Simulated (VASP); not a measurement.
Consider the following.

```
CoMgF6
1.0
    2.50920     1.44869     4.43138
   -2.50920     1.44869     4.43138
    0.00000    -2.89737     4.43138
Mg Co F
1 1 6
Direct
  0.50000   0.50000   0.50000
  0.00000   0.00000   0.00000
  0.87361   0.24020   0.64564
  0.12639   0.75980   0.35436
  0.64564   0.87361   0.24020
  0.35436   0.12639   0.75980
  0.24020   0.64564   0.87361
  0.75980   0.35436   0.12639
```

All values below come from LDA (Ceperley-Alder, Perdew-Zunger), VASP's LDA PAW potentials (set 64) (plane waves; VASP). Settings: 400 eV cut-off, 4×4×4 Γ-centred mesh, Fermi-Dirac smearing of 0.010 eV, potentials Mg Co F.

At this cut-off the stress carries a Pulay error, which pulls relaxed volumes low. Energy and stress use the plane-wave basis of the starting cell. The run has a spin-polarised start. Other spin orders were not tried in this run.

### Question
The ions, cell shape and volume are relaxed. What does this cell relax into?

### Answer

```
CoMgF6
1.0
    2.31551     1.33686     4.21653
   -2.31551     1.33686     4.21653
    0.00000    -2.67372     4.21653
Mg Co F
1 1 6
Direct
  0.50000   0.50000   0.50000
  0.00000   0.00000   0.00000
  0.92199   0.23049   0.60761
  0.07801   0.76951   0.39239
  0.60761   0.92199   0.23049
  0.39239   0.07801   0.76951
  0.23049   0.60761   0.92199
  0.76951   0.39239   0.07801
```
Space group R-3 (148), at a tolerance of 0.03 Å. The cell ends with 1.00 μB, on the sites 0.00 0.71 0.04 0.04 0.04 0.04 0.04 0.04 μB.

### Question
How do energy and volume change from the first to the last step?

### Answer
The energy (σ→0) changes by -241.7 meV/atom and the volume by -19.0 %, in 25 ionic steps. Cobalt was started at 3 μB and the cell ends in a low-spin state with 1 μB, so these changes may include a change of spin state and not only the relaxation of the geometry.

The structure comes from a computed database's MgCoF6 entry; how it stands against other phases isn't given here. This run relaxes it. Symmetry was kept, so distortions that lower it aren't found. The k-mesh is coarse (spacing up to 0.41 per Å, 2π included), so the numbers may not be converged in it. The run is one of a series of settings (EDIFFG = -0.01, IBRION = 2, ISIF = 3, NSW = 50 against the base run), some of them coarse on purpose.
